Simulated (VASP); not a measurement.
Method: PBE GGA, VASP's PBE PAW potentials (set 64) (plane waves; VASP).

VASP input:

POSCAR:
```
NaBr(100) slab
4.26280
  1.0000000543   0.0000000000   0.0000000000
  0.0000000000   1.0000000543   0.0000000000
  0.0000000000   0.0000000000   6.3817286105
Br Na
4 4
direct
  0.0000000000   0.5000000000   0.3312205514
  0.0000000000   0.5000000000   0.5545582257
  0.5000000000   0.0000000000   0.4454417743
  0.5000000000   0.0000000000   0.6687794486
  0.5000000000   0.0000000000   0.3368047217
  0.0000000000   0.5000000000   0.4432465223
  0.5000000000   0.0000000000   0.5567534777
  0.0000000000   0.5000000000   0.6631952783
```

### KPOINTS
```
Automatic mesh
0
Gamma
5 5 1
0 0 0
```

### INCAR
```
GGA = PE
SYSTEM = NaBr(100) slab
LMAXMIX = 4   # l cut-off of mixed one-centre charges
LWAVE = .False.
LVHAR = .True.
NELMIN = 4
EDIFF = 1E-6   # SCF stop (eV)
ISMEAR = 0
LCHARG = .False.
IDIPOL = 3
ENCUT = 400   # plane-wave cut-off (eV)
NELM = 100   # most electronic steps
PREC = Normal
LDIPOL = .True.
LORBIT = 11   # lm-projected
LREAL = .False.   # projection in real space or not
SIGMA = 0.05
DIPOL = 0.5 0.5 0.5
LASPH = .True.   # aspherical one-centre terms
ALGO = Normal
```

POTCAR, in this order: Br Na_pv (PBE.64 set). Program: vasp_std. Read from the step before: WAVECAR.

Problem. Predict the energy per atom (σ→0), band gap (on the k-mesh).

Solution. 
- energy per atom (σ→0): -3026 meV/atom
- band gap (on the k-mesh): 4.18 eV

File OSZICAR:
```
       N       E                     dE             d eps       ncg     rms          rms(c)
DAV:   1    -0.242085474141E+02   -0.24209E+02   -0.22921E-05   503   0.311E-02    0.277E-03
DAV:   2    -0.242085479184E+02   -0.50427E-06   -0.96244E-06   412   0.136E-02    0.419E-03
DAV:   3    -0.242085478184E+02    0.10000E-06   -0.17492E-07   328   0.254E-03    0.373E-03
DAV:   4    -0.242085473126E+02    0.50570E-06   -0.10909E-06   324   0.728E-03
   1 F= -.24208547E+02 E0= -.24208547E+02  d E =-.100943E-12
```

The cell is a thin slab with vacuum, built from NaBr (rock salt): (100) face.
